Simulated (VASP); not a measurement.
**Input and output of a VASP PBE single-point calculation on MgGeP2 (II-IV-V2 ordering on zincblende lattice)**

INCAR

```
SIGMA = 0.02
NSW = 0
ENCUT = 520
LCHARG = .FALSE.
EDIFF = 1E-7
NELM = 120
GGA = PE
LASPH = .TRUE.
PREC = Accurate
ISMEAR = -1
IBRION = -1
LREAL = .FALSE.
LWAVE = .FALSE.
ISIF = 2
NBANDS = 21
```

KPOINTS

```
KPOINTS created by Atomic Simulation Environment
0
Gamma
8 8 8
0 0 0
```

KPOINTS_OPT

```
special points
10
Reciprocal
0.0000000000 0.0000000000 0.0000000000 1
0.5000000000 0.0000000000 0.0000000000 1
0.5000000000 0.1867378035 -0.1867378035 1
0.8132621965 0.5000000000 0.1867378035 1
0.5000000000 0.5000000000 0.5000000000 1
0.3433689018 0.0000000000 -0.3433689018 1
0.6566310982 0.3433689018 0.0000000000 1
0.5000000000 0.5000000000 0.0000000000 1
0.6566310982 0.6566310982 0.1867378035 1
0.8132621965 0.3433689018 0.3433689018 1
```

POSCAR

```
Mg Ge P
 1.0000000000000000
     1.9859915578668887    1.1466127605427725    6.6082300697185561
    -1.9859915578668887    1.1466127605427725    6.6082300697185561
    -0.0000000000000000   -2.2932255210855441    6.6082300697185561
 Mg  Ge  P
   1   1   2
Cartesian
  1.9859915578668883  1.1466127605427723  6.7166282974115621
 -0.0000000000000000  0.0000000000000004  9.7502305846780626
  0.0000000000000000  0.0000000000000004  7.5237704074486960
 -0.0000000000000001  0.0000000000000010 17.3108086462026556
```

VASP ran with the recommended PBE PAW datasets (26 valence electrons in the cell).

Command

```
mpirun -np 1 vasp_std
```

From OUTCAR

```
k-points           NKPTS =     65   k-points in BZ     NKDIM =     65   number of bands    NBANDS=     21

   NELECT =      26.0000    total number of electrons

   dimension x,y,z NGX =    54 NGY =   54 NGZ =   54
   dimension x,y,z NGXF=   108 NGYF=  108 NGZF=  108

  energy-cutoff  :      520.00
  volume of cell :       90.29
      direct lattice vectors                 reciprocal lattice vectors
     1.985991558  1.146612761  6.608230070     0.251763407  0.145355671  0.050442150
    -1.985991558  1.146612761  6.608230070    -0.251763407  0.145355671  0.050442150
     0.000000000 -2.293225521  6.608230070     0.000000000 -0.290711341  0.050442150

 k-points in reciprocal lattice and weights: KPOINTS created by Atomic Simulation Env
   0.00000000  0.00000000  0.00000000       0.002
   0.12500000  0.00000000  0.00000000       0.012
   0.25000000  0.00000000  0.00000000       0.012
   0.37500000  0.00000000 -0.00000000       0.012
   0.50000000  0.00000000  0.00000000       0.006
   0.12500000  0.12500000  0.00000000       0.012
   0.25000000  0.12500000 -0.00000000       0.023
   0.37500000  0.12500000 -0.00000000       0.023
   ...

 E-fermi :   3.7765

 k-point     1 :       0.0000    0.0000    0.0000
  band No.  band energies     occupation
      1     -21.4406      2.00000
      2     -21.4406      2.00000
      3     -21.4107      2.00000
      4     -21.3845      2.00000
      5     -21.3845      2.00000
      6      -9.0807      2.00000
      7      -6.2092      2.00000
      8      -2.7774      2.00000
      9       1.6993      2.00000
     10       1.6993      2.00000
     11       2.7805      2.00000
     12       2.9749      2.00000
     13       3.8309      0.12371
     14       3.8309      0.12371
     15       6.2135      0.00000
     16       6.2135      0.00000
     17       6.9952      0.00000
     18       8.0796      0.00000
     19       9.8040      0.00000
     20       9.8040      0.00000
     21      11.2677      0.00000

 k-point     2 :       0.1250    0.0000    0.0000
  band No.  band energies     occupation
      1     -21.4409      2.00000
      2     -21.4396      2.00000
      3     -21.4101      2.00000
      4     -21.3850      2.00000
      5     -21.3846      2.00000
      6      -8.9259      2.00000
      7      -6.1423      2.00000
      8      -2.7582      2.00000
      9       0.5066      2.00000
     10       1.4537      2.00000
     11       2.5395      2.00000
     12       3.1014      2.00000
     13       3.6827      1.98182
     14       4.1791      0.00000
     15       6.2034      0.00000
     16       6.6657      0.00000
     17       7.3188      0.00000
     18       8.5650      0.00000
     19       9.3245      0.00000
     20      10.1530      0.00000
     21      11.4601      0.00000

 k-point     3 :       0.2500    0.0000    0.0000
  band No.  band energies     occupation
      1     -21.4417      2.00000
      2     -21.4371      2.00000
      3     -21.4085      2.00000
      4     -21.3861      2.00000
      5     -21.3848      2.00000
      6      -8.4778      2.00000
      7      -6.0063      2.00000
      8      -2.9605      2.00000
      9      -0.5095      2.00000
     10       0.9824      2.00000
     11       1.6604      2.00000
     12       2.2619      2.00000
     13       3.3672      2.00000
     14       4.6150      0.00000
     15       6.8419      0.00000
     16       7.6239      0.00000
     17       8.0459      0.00000
     18       8.2670      0.00000
     19       9.5159      0.00000
     20      10.6242      0.00000
     21      10.9284      0.00000

 k-point     4 :       0.3750    0.0000   -0.0000
  band No.  band energies     occupation
      1     -21.4425      2.00000
      2     -21.4346      2.00000
      3     -21.4069      2.00000
      4     -21.3873      2.00000
      5     -21.3851      2.00000
      6      -7.8130      2.00000
      7      -6.0385      2.00000
      8      -3.5702      2.00000
      9      -0.4415      2.00000
     10       0.6106      2.00000
     11       0.7276      2.00000
     12       1.4479      2.00000
     13       3.0974      2.00000
     14       4.5130      0.00000
     15       7.2699      0.00000
     16       7.7253      0.00000
     17       8.3764      0.00000
     18       8.6055      0.00000
     19       9.4541      0.00000
     20      10.8945      0.00000
     21      11.2572      0.00000

 k-point     5 :       0.5000    0.0000    0.0000
  band No.  band energies     occupation
      1     -21.4428      2.00000
      2     -21.4336      2.00000
      3     -21.4063      2.00000
      4     -21.3878      2.00000
      5     -21.3852      2.00000
      6      -7.3261      2.00000
      7      -6.2863      2.00000
      8      -3.8439      2.00000
      9      -0.0726      2.00000
     10       0.3642      2.00000
     11       0.4754      2.00000
     12       0.8930      2.00000
     13       2.9958      2.00000
     14       4.4541      0.00000
     15       7.3199      0.00000
     16       7.5102      0.00000
     17       8.6141      0.00000
     18       8.7163      0.00000
     19       9.3737      0.00000
     20      10.4924      0.00000
     21      11.2731      0.00000

 k-point     6 :       0.1250    0.1250    0.0000
  band No.  band energies     occupation
      1     -21.4409      2.00000
      2     -21.4396      2.00000
      3     -21.4101      2.00000
      4     -21.3850      2.00000
      5     -21.3846      2.00000
      6      -8.9221      2.00000
      7      -6.1617      2.00000
      8      -2.7183      2.00000
      9       0.5129      2.00000
     10       1.4379      2.00000
     11       2.4471      2.00000
     12       3.1625      2.00000
     13       3.7432      1.68277
     14       4.0886      0.00000
     15       6.3253      0.00000
     16       6.5974      0.00000
     17       7.2953      0.00000
     18       8.5946      0.00000
     19       9.3559      0.00000
     20      10.1551      0.00000
     21      11.2699      0.00000

 k-point     7 :       0.2500    0.1250   -0.0000
  band No.  band energies     occupation
      1     -21.4413      2.00000
      2     -21.4380      2.00000
      3     -21.4090      2.00000
      4     -21.3857      2.00000
      5     -21.3848      2.00000
      6      -8.6166      2.00000
      7      -6.0696      2.00000
      8      -2.8001      2.00000
      9      -0.2451      2.00000
     10       0.8393      2.00000
     11       1.9446      2.00000
     12       2.6111      2.00000
     13       3.3738      2.00000
     14       4.9242      0.00000
     15       6.2045      0.00000
     16       7.4038      0.00000
     17       7.7093      0.00000
     18       8.9621      0.00000
     19       9.3007      0.00000
     20      10.3001      0.00000
     21      10.8025      0.00000

 k-point     8 :       0.3750    0.1250   -0.0000
  band No.  band energies     occupation
      1     -21.4417      2.00000
      2     -21.4359      2.00000
      3     -21.4075      2.00000
      4     -21.3868      2.00000
      5     -21.3852      2.00000
      6      -8.0472      2.00000
      7      -6.0036      2.00000
      8      -3.3064      2.00000
      9      -0.4276      2.00000
     10       0.1612      2.00000
     11       1.2576      2.00000
     12       1.8136      2.00000
     13       2.9404      2.00000
     14       5.2974      0.00000
     15       6.6843      0.00000
     16       7.6702      0.00000
     17       8.1273      0.00000
     18       8.9089      0.00000
     19       9.5125      0.00000
     20      10.2243      0.00000
     21      11.1834      0.00000

 k-point     9 :       0.5000    0.1250   -0.0000
  band No.  band energies     occupation
      1     -21.4420      2.00000
      2     -21.4343      2.00000
      3     -21.4064      2.00000
      4     -21.3875      2.00000
      5     -21.3854      2.00000
      6      -7.3725      2.00000
      7      -6.2144      2.00000
      8      -3.7982      2.00000
      9      -0.4284      2.00000
     10       0.1840      2.00000
     11       0.7330      2.00000
     12       1.0791      2.00000
     13       2.6724      2.00000
     14       5.2312      0.00000
     15       7.0357      0.00000
     16       7.5679      0.00000
     17       8.1980      0.00000
     18       9.1023      0.00000
     19       9.6722      0.00000
     20      10.4229      0.00000
     21      11.2483      0.00000

 ...

  Total        0.7515813      0.7515813      0.9428525      0.0000000      0.0000000      0.0000000
  in kB       13.3369333     13.3369333     16.7310712      0.0000000      0.0000000      0.0000000
  external PRESSURE =      14.4683126 kB  Pullay stress =       0.0000000 kB

 POSITION                                       TOTAL-FORCE (eV/Angst)
 -----------------------------------------------------------------------------------
      0.00000      0.00000      0.10840         0.000000     -0.000000     -0.008171
      0.00000      0.00000      9.75023         0.000000      0.000000      0.024669
      0.00000      0.00000      7.52377         0.000000     -0.000000     -0.187685
      0.00000      0.00000     17.31081         0.000000      0.000000      0.171188
 -----------------------------------------------------------------------------------
    total drift:                                0.000000      0.000000     -0.000846

  FREE ENERGIE OF THE ION-ELECTRON SYSTEM (eV)
  ---------------------------------------------------
  free  energy   TOTEN  =       -17.5264588327 eV

  energy  without entropy=      -17.5252726677  energy(sigma->0) =      -17.52586575
```

| Property | Result |
| --- | --- |
| gap between bands v and c | -0.16 eV (bands overlap: a metal) |
| least direct gap | 0.00 eV |
| pressure | 1.4 GPa |
| largest force | 0.19 eV/Å |

Band v is the last that the valence electrons fill when counted band by band, and c is the next.

The run took about 8 min on one core of a shared host (Intel Xeon Platinum 8488C) and held 0.48 GiB at most.
